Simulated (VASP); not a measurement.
Input:

```xyz
2
Lattice="0.0000 3.0929 3.0929 3.0929 0.0000 3.0929 3.0929 3.0929 0.0000" Properties=species:S:1:pos:R:3 pbc="T T T"
In     0.0000     0.0000     0.0000
As     1.5465     1.6465     1.5465
```

Calculation: PBE GGA, VASP's PBE PAW potentials (set 64) (plane waves; VASP). Numerical set-up: 480 eV cut-off, 10×10×10 Γ-centred mesh, first-order Methfessel-Paxton smearing of 0.10 eV, potentials In_d As.

Question: Predict the energy per atom (σ→0), largest force.

Answer: 
| Quantity | Value |
|---|---|
| energy per atom (σ→0) | -370.8 kJ/mol of atoms |
| largest force | 0.662 eV/Å |

The compound is InAs in the zinc blende structure. This cell was strained or had an atom moved on purpose.
